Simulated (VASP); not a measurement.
OSZICAR of a VASP run on KI (rock salt):

File OSZICAR:
```
       N       E                     dE             d eps       ncg     rms          rms(c)
DAV:   1     0.101046802919E+03    0.10105E+03   -0.69742E+03   480   0.116E+03
DAV:   2     0.283222015505E+00   -0.10076E+03   -0.92952E+02   580   0.269E+02
DAV:   3    -0.506919472385E+01   -0.53524E+01   -0.53154E+01   624   0.572E+01
DAV:   4    -0.531820808658E+01   -0.24901E+00   -0.24877E+00   812   0.113E+01
DAV:   5    -0.531951516042E+01   -0.13071E-02   -0.13070E-02   600   0.857E-01    0.708E+00
DAV:   6    -0.525808666398E+01    0.61428E-01   -0.80969E-02   584   0.227E+00    0.474E+00
DAV:   7    -0.525358872404E+01    0.44979E-02   -0.12343E-01   584   0.258E+00    0.679E-01
DAV:   8    -0.525232073018E+01    0.12680E-02   -0.21667E-02   568   0.131E+00    0.146E-01
DAV:   9    -0.525242635436E+01   -0.10562E-03   -0.91213E-04   620   0.248E-01    0.772E-02
DAV:  10    -0.525249633340E+01   -0.69979E-04   -0.12243E-04   580   0.807E-02    0.469E-02
DAV:  11    -0.525249646536E+01   -0.13196E-06   -0.19411E-05   608   0.397E-02    0.994E-03
DAV:  12    -0.525249549665E+01    0.96871E-06   -0.36060E-06   600   0.256E-02
   1 F= -.14465991E+01 E0= -.14465991E+01  d E =-.144660E+01
```

Question: Which electronic solver shows in the log?

Answer: It is blocked Davidson (ALGO = Normal, or the opening steps of other solvers). The INCAR had ALGO = Normal.

Question: Can the final energy be trusted as converged?

Answer: The run converged. It stopped with EDIFF = 1E-6, NELM = 100, NSW = 40 and EDIFFG = -0.02 after 1 ionic step (PBEsol GGA, plane waves, VASP's PBE PAW potentials (set 64)).

The compound is KI in the rock salt structure. It was relaxed first under an external pressure of 10 GPa, and this run keeps that pressure. Real KI has the CsCl structure at such a pressure, so the rock salt cell is a hypothetical one here. F and E0 in the last line are therefore enthalpies: they add the PV term to the energy of -5.2525 eV from the last electronic step.
